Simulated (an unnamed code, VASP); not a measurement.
## Cross-check of Sb (antimonene, 1 layer) between VASP and the unnamed code

Aim: how closely do two programs agree when they are given the same cell, functional and k mesh? The cell is taken from a series of runs on this material, whose earlier steps may have relaxed, scaled, displaced or heated it; both programs get it as it stands.

Program: the unnamed code. Level of theory: plane waves, with VASP 6.6.1 beside it; PBE. Results are calculated unless marked as measured.

### Step 1. Set-up

The cell holds 2 atoms: 2 Sb. Its edges and angles: a = 4.120 Å, b = 4.120 Å, c = 17.650 Å, α = 90.0°, β = 90.0°, γ = 120.0°. Vacuum lies along c.

### Step 2. The unnamed code: single point, PBE

The unnamed code runs on its default PAW (the set named soft_2) files.

With cell and atoms fixed, the geometry can't cause a difference; cores, projectors, grids and the points listed under the comparison can.

input.yaml

```yaml
crystal:
  lattice:
    - [4.12, 0.0, 0.0]
    - [-2.06, 3.5680246636, 0.0]
    - [0.0, 0.0, 17.65]
  atoms:
    - { symbol: Sb, position: [0.6666666667, 0.3333333333, 0.4536732917] }
    - { symbol: Sb, position: [0.3333333333, 0.6666666667, 0.5463267083] }
kpoints:
  mp_grid: { grid: [18, 18, 1] }
hamiltonian:
  xc: pbe
scf:
  occupations: { method: fermi_dirac, width: 0.05 }
  convergence: { dr2_threshold: 1.0e-08 }
output:
  band_densities:
    - { e_range: [-1.0, 0.0] }
    - { e_range: [0.0, 1.0] }
    - { e_range: [-0.3, 0.0] }
    - { e_range: [0.0, 2.2] }
  write_potential: true
  write_density: true
  volumetric_format: npy
```

Started as:

```
$ dft run input.yaml --threads 2 --pin off --max-ram 4096MiB --backend cpu --events-out ev --progress --plain --runs-dir out
```

Numbers of over 12 decimals in the logs are rounded to 6 here.

The program printed:

```text
Engine: dft, aarch64-unknown-linux-gnu
Pseudopotentials: kind: paw
Pseudopotential: Sb, paw, valence charge 15, recommended cutoff 420 eV (normal), Sb.paw
Functional definition: PBE
  parameter kappa = 0.804
  parameter beta = 0.066725
  exchange = pbe_x(kappa = kappa, mu = beta*pi^2/3)
  correlation = pbe_c(beta = beta)
Crystal: 2 atoms, lattice volume = 259.460 Å³
Basis set: ecut = 420 eV, 5027 PW (Γ)
Bands: 19, of which v1, the nominal top of the filled ones, is band 15 counted from 1 (14 counted from 0)
Symmetry: 12 space group operations
Space group: P-3m1 (ITA 164), of the structure as read, at distance tolerance 6.4e-5 Å
k-points: 37 of 324
Non-local potential: Sb, projectors of the file, l = 0: 2, l = 1: 2, l = 2: 2, l = 3: 2
PAW form: soft (Blöchl's): semilocal exchange-correlation on the pseudo side does not see the compensation charge
PAW one-centre angular grid: Sb, 590 points (default); XC on 64 Gauss nodes
Initial density: superposition of atomic densities (neutral atoms: chi_scale 0, normalization atom), corrected by the library's trained network
Initial wavefunctions: pseudopotential atomic-orbital guess
Functional: x = pbe(κ = 0.804, μ = 0.219515), c = pbe(β = 0.066725)
SCF iter   1: F=—  HF=-12968.822281 eV  |F-HF|=—  |Δ(HF+E_count)|=         —  Δρ=8.31e-4  dr2=3.08e-3  ethr=1.77e-3  ⟨swp⟩=7.6  Hψ=4168  notcnv=0
preconditioner: auto → Resta (q_TF=auto, 1.904 Å⁻¹)  ε∞=1.9  [insulator: Δε(μ)=1.321 eV  Ē_g=7.859 eV  σ=0.050 eV  W_gap=1.00  n_scr=40 (ndim 8)  ℏωp=7.3 eV  f_vac=0.679  D(μ)=0.00/eV (n_scr^D=0)  ε∞_Penn≈1.9  vacuum switching on, ρ_ref=4.5e-3 e/Å³]
SCF iter   2: F=—  HF=-12968.822560 eV  |F-HF|=—  |Δ(HF+E_count)|=   2.79e-4  Δρ=5.26e-4  dr2=1.22e-3  ethr=1.03e-5  ⟨swp⟩=2.1  Hψ=1705  notcnv=0
SCF iter   3: F=—  HF=-12968.823259 eV  |F-HF|=—  |Δ(HF+E_count)|=   6.99e-4  Δρ=2.25e-4  dr2=1.06e-4  ethr=4.06e-6  ⟨swp⟩=2.3  Hψ=1426  notcnv=0
SCF iter   4: F=—  HF=-12968.823322 eV  |F-HF|=—  |Δ(HF+E_count)|=   6.32e-5  Δρ=7.86e-5  dr2=1.36e-5  ethr=3.53e-7  ⟨swp⟩=2.0  Hψ=1334  notcnv=0
SCF iter   5: F=—  HF=-12968.823325 eV  |F-HF|=—  |Δ(HF+E_count)|=   3.13e-6  Δρ=1.65e-5  dr2=9.44e-7  ethr=4.53e-8  ⟨swp⟩=2.0  Hψ=1266  notcnv=0
SCF iter   6: F=—  HF=-12968.823335 eV  |F-HF|=—  |Δ(HF+E_count)|=   9.21e-6  Δρ=5.30e-6  dr2=8.70e-8  ethr=3.15e-9  ⟨swp⟩=2.0  Hψ=1258  notcnv=0
SCF iter   7: F=-12968.823334 eV  HF=-12968.823334 eV  |F-HF|=9.08e-10  |Δ(HF+E_count)|=   1.37e-8  Δρ=4.53e-7  dr2=8.33e-10  ethr=3.33e-11  ⟨swp⟩=4.3  Hψ=2943  notcnv=0
SCF 1 converged in 7 iterations: F = -12968.823334 eV  dr2 = 8.33e-10
  greatest PAW one-centre occupation: 0.996 electrons in one spin orbital (limit 2), on the Sb atom at site 1 (counted from 0), in its partial waves of l = 2
NSCF: frozen V_eff on 18 k-points
WARN: The output density's exchange-correlation potential varies sharply where the density is thin. Do not read a vacuum level from v_tot or v_xc, or from such a field of the output density. On a cell that repeats whose density bears no net charge and no dipole along the vacuum's axis use v_es (v_loc + v_h of the components); under efield.dipole_correction with no amplitude use v_es + v_field, which holds any externa [...]
SCF converged after 7 iterations
Free energy (F): -12968.823334 eV
Harris-Foulkes:  -12968.823334 eV  (|F-HF|=9.08e-10)
Internal energy: -12968.823334 eV  (E = F + TS)
E sigma→0 (E₀):  -12968.823334 eV
Entropy (-TS):   -0.000000 eV (-0.000 meV/atom)
Fermi energy:    -0.909910 eV
--- Per-component energies (eV) ---
  E_band       = -658.619915
  E_kinetic    = 412.486304
  E_local      = -14064.460562  (includes V_loc(G=0)·N_el)
  E_nonlocal   = 724.195515
  E_hartree    = 6724.242184
  E_xc         = -275.705242
  E_vxc        = -190.752250  (∫ρ·V_xc dr)
  E_paw        = -9150.496530  (= ΣΔE_a)
  E_vpaw       = -988.574744  (= ΣTr[D̂ρ^β])
  E_aug_tail   = -0.000003  (compensation charges beyond the density's cutoff)
  E_ewald      = 2660.914999
  E_smearing   = -0.000000  (= −TS)
  E_closure    = 0.000000  (closes the sum)
  Σ components = -12968.823334   (vs F -12968.823334, Δ=0.00e0)
--- Band table (eV; the first three rows and the last of 37) ---
  k-point 0: bands = [... 11 lower, -7.8294, -2.1144, -1.5270, -1.5270, 0.0616, 1.2651, 1.2651, 2.8217]
  k-point 1: bands = [... 11 lower, -7.8277, -2.1002, -1.9050, -1.6056, 0.3734, 1.1843, 1.3423, 2.8664]
  k-point 2: bands = [... 11 lower, -7.8291, -2.6025, -2.0633, -1.8078, 0.5542, 1.3185, 1.5311, 2.9942]
  k-point 36: bands = [... 11 lower, -9.9824, -5.0172, -3.3127, -3.3127, -0.0002, 2.0749, 2.0749, 5.1150]
--- Band densities, each state counted as filled ---
  window                                       electrons  max residual (eV)  cut levels
  e_range: [-1, 0]                              0.160494             2.0e-5           0
  e_range: [0, 1]                               0.500000             4.6e-4           0
  e_range: [-0.3, 0]                            0.000000                  -           0
  e_range: [0, 2.2]                             2.919753             4.6e-4           0
```

It took 6.4 s on 2 threads of Arm Neoverse V2, shared host; peak memory 0.54 GiB.

### Step 3. VASP: single point, PBE

The same cell, functional, mesh and smearing now go to VASP, with its own data sets.

Lines of VASP's logs that name or quote its potential files are left out.

INCAR

```
SYSTEM = Sb
PREC = Accurate
ENCUT = 400
EDIFF = 1E-06
NELM = 120
ISMEAR = -1
SIGMA = 0.05
LREAL = .FALSE.
ALGO = Normal
GGA = PE
NBANDS = 11
LORBIT = 11
LWAVE = .FALSE.
LCHARG = .FALSE.
ISIF = 2
LASPH = .TRUE.
GGA_COMPAT = .FALSE.
EFERMI = MIDGAP
```

POSCAR

```
Sb
1.0
    4.1200000000      0.0000000000      0.0000000000
   -2.0600000000      3.5680246636      0.0000000000
    0.0000000000      0.0000000000     17.6500000000
Sb
2
Direct
    0.6666666666      0.3333333332      0.4536732917
    0.3333333332      0.6666666666      0.5463267083
```

KPOINTS

```
Automatic mesh
0
Gamma
18 18 1
0 0 0
```

The projector-augmented-wave data sets are Sb (PBE family, release 64).

Started as:

```
$ mpirun -np 1 vasp_std
```

The program printed:

```text
[banner, memory and clock lines left out]
running    1 mpi-ranks, on    1 nodes
 distrk:  each k-point on    1 cores,    1 groups
 distr:  one band on    1 cores,    1 groups

 POSCAR found type information on POSCAR Sb
 POSCAR found :  1 types and       2 ions
 LDA part: xc-table for (Slater+PW92), standard interpolation
 POSCAR, INCAR and KPOINTS ok, starting setup
 FFT: planning ... GRIDC
 FFT: planning ... GRID_SOFT
 FFT: planning ... GRID
 WAVECAR not read
 entering main loop
       N       E                     dE             d eps       ncg     rms          rms(c)
DAV:   1     0.447473355952E+02    0.44747E+02   -0.23940E+03   814   0.473E+02
DAV:   2    -0.453020473844E+01   -0.49278E+02   -0.46535E+02  1241   0.869E+01
DAV:   3    -0.808305069441E+01   -0.35528E+01   -0.35438E+01  1098   0.293E+01
DAV:   4    -0.814835897636E+01   -0.65308E-01   -0.65304E-01  1017   0.495E+00
DAV:   5    -0.815051429944E+01   -0.21553E-02   -0.21553E-02  1072   0.100E+00    0.298E+00
DAV:   6    -0.812432102906E+01    0.26193E-01   -0.14110E-02   918   0.641E-01    0.182E+00
DAV:   7    -0.810667829824E+01    0.17643E-01   -0.32491E-02   940   0.940E-01    0.101E-01
DAV:   8    -0.810660312861E+01    0.75170E-04   -0.18634E-03  1034   0.238E-01    0.413E-02
DAV:   9    -0.810650432718E+01    0.98801E-04   -0.27336E-04  1121   0.834E-02    0.178E-02
DAV:  10    -0.810648638054E+01    0.17947E-04   -0.79453E-05   978   0.379E-02    0.978E-03
DAV:  11    -0.810652875741E+01   -0.42377E-04   -0.31783E-05   918   0.200E-02    0.686E-03
DAV:  12    -0.810660640774E+01   -0.77650E-04   -0.26804E-05   898   0.192E-02    0.257E-03
DAV:  13    -0.810662444339E+01   -0.18036E-04   -0.31226E-06  1001   0.686E-03    0.123E-03
DAV:  14    -0.810663632689E+01   -0.11884E-04   -0.14397E-06   991   0.407E-03    0.826E-04
DAV:  15    -0.810665539921E+01   -0.19072E-04   -0.15364E-06  1044   0.368E-03    0.592E-04
DAV:  16    -0.810666696936E+01   -0.11570E-04   -0.53534E-07   904   0.189E-03    0.381E-04
DAV:  17    -0.810667128076E+01   -0.43114E-05   -0.25524E-07   862   0.123E-03    0.175E-04
DAV:  18    -0.810667171992E+01   -0.43917E-06   -0.75385E-09   791   0.288E-04
   1 F= -.81066717E+01 E0= -.81066717E+01  d E =-.123705E-06
```

OUTCAR, selected parts (step 3):

```text
ion  position               nearest neighbor table
   1  0.667  0.333  0.454-   2 2.89   2 2.89   2 2.89
   2  0.333  0.667  0.546-   1 2.89   1 2.89   1 2.89

  LATTYP: Found a hexagonal cell.
 ALAT       =     4.1200000000
 C/A-ratio  =     4.2839805825

 Subroutine GETGRP returns: Found 12 space group operations
 (whereof 12 operations were pure point group operations)

The static configuration has the point symmetry D_3d.

 Found     37 irreducible k-points:

   k-points           NKPTS =     37   k-points in BZ     NKDIM =     37   number of bands    NBANDS=     11

   dimension x,y,z NGX =    28 NGY =   28 NGZ =  120
   dimension x,y,z NGXF=    56 NGYF=   56 NGZF=  240

   ENCUT  =  400.0 eV  29.40 Ry    5.42 a.u.   6.72  6.72 28.78*2*pi/ulx,y,z

   NELECT =      10.0000    total number of electrons

 k-points in reciprocal lattice and weights: Automatic mesh
   0.00000000  0.00000000  0.00000000       0.003
   0.05555556  0.00000000  0.00000000       0.019
   0.11111111  0.00000000  0.00000000       0.019
   0.16666667  0.00000000  0.00000000       0.019
   0.22222222  0.00000000  0.00000000       0.019
   0.27777778  0.00000000  0.00000000       0.019
   0.33333333  0.00000000  0.00000000       0.019
   0.38888889  0.00000000  0.00000000       0.019
   0.44444444  0.00000000  0.00000000       0.019
[...]
0.33333333  0.27777778  0.00000000       0.037
   0.33333333  0.33333333  0.00000000       0.006

 average (electrostatic) potential at core
       1 -94.4543       2 -94.4543

 E-fermi :  -1.5929

 k-point     1 :       0.0000    0.0000    0.0000
  band No.  band energies     occupation
      1     -13.4677      2.00000
      2      -8.4623      2.00000
      3      -2.7574      2.00000
      4      -2.2130      1.99999
      5      -2.2130      1.99999
      6      -0.6524      0.00000
      7       0.5924      0.00000
      8       0.5924      0.00000
      9       2.1624      0.00000
     10       2.3167      0.00000
    ...

 k-point     2 :       0.0556    0.0000    0.0000
  band No.  band energies     occupation
      1     -13.4350      2.00000
      2      -8.4611      2.00000
      3      -2.7429      2.00000
      4      -2.5957      2.00000
      5      -2.2918      2.00000
      6      -0.3346      0.00000
      7       0.5123      0.00000
      8       0.6705      0.00000
      9       2.2063      0.00000
     10       2.3550      0.00000
    ...

 k-point     3 :       0.1111    0.0000    0.0000
  band No.  band energies     occupation
      1     -13.3372      2.00000
      2      -8.4641      2.00000
      3      -3.2965      2.00000
      4      -2.7051      2.00000
      5      -2.4945      2.00000
      6      -0.1346      0.00000
      7       0.6361      0.00000
      8       0.8620      0.00000
      9       2.3328      0.00000
     10       2.4637      0.00000
    ...

  Total        0.0440089      0.0440089      0.1255393      0.0000000      0.0000000     -0.0000000
  in kB        0.2717571      0.2717571      0.7752117      0.0000000      0.0000000     -0.0000000
  external PRESSURE =       0.4395753 kB  Pullay stress =       0.0000000 kB

  energy-cutoff  :      400.00
  volume of cell :      259.46
      direct lattice vectors                 reciprocal lattice vectors
     4.120000000  0.000000000  0.000000000     0.242718447  0.140133560  0.000000000
    -2.060000000  3.568024664  0.000000000     0.000000000  0.280267121  0.000000000
     0.000000000  0.000000000 17.650000000     0.000000000  0.000000000  0.056657224

 POSITION                                       TOTAL-FORCE (eV/Angst)
 -----------------------------------------------------------------------------------
      2.06000      1.18934      8.00733         0.000000      0.000000     -0.079639
     -0.00000      2.37868      9.64267        -0.000000      0.000000      0.079639
 -----------------------------------------------------------------------------------
    total drift:                                0.000000      0.000000      0.000000

  FREE ENERGIE OF THE ION-ELECTRON SYSTEM (eV)
  ---------------------------------------------------
  free  energy   TOTEN  =        -8.1066717199 eV

  energy  without entropy=       -8.1066715962  energy(sigma->0) =       -8.10667166

 total charge
# of ion       s       p       d       tot
------------------------------------------
    1        1.212   1.163   0.026   2.401
    2        1.212   1.163   0.026   2.401
--------------------------------------------------
tot          2.423   2.326   0.052   4.801

[... 3 further parts left out ...]
```

### Step 4. Comparison

Known differences besides the potentials themselves: the data sets hold 30 valence electrons in the unnamed code (on its default PAW (the set named soft_2) files) and 10 in VASP; the cutoff is 420 eV in the unnamed code and 400 eV in VASP. Total energies have different zeros and are not compared.

Both answers:

```tsv
quantity	unnamed code	VASP	difference
gap on the k mesh (eV)	1.303	1.309	-0.006
```

A gap on the mesh is an upper bound, since the band edges may lie between its points. Where the cell holds vacuum, a pressure given here is an average over it and none of the material.

### Step 5. What came out

| Property | Result |
| --- | --- |
| difference in gap on the k mesh (single point, PBE) | -0.0057 eV |

The difference in gap on the k mesh is -0.0057 eV (single point, PBE), within the 0.08 eV picked in this series as the mark of a large difference. The data sets hold unlike numbers of valence electrons (30 in the unnamed code and 10 in VASP), so part of the differences may come from the potentials. 1 further pair of this series is not shown here. Such differences can come from data sets, numerical settings and the points named under the comparisons, not from the functional's error against experiment.

[Lines on the potential files, build, host, timing and source positions are cut from VASP's logs without a mark.]

[Logs are printed without paths, hosts, clocks, repeated set-up lines and the standing remarks that a program may print on its own settings, such as how far it seeks lower states.]

[Hosts, paths, dates, database ids (printed as entryN), source tags and the programs' standing remarks are cut or masked in the printed files.]

[VASP runs that did not converge can be left out without a line of their own.]
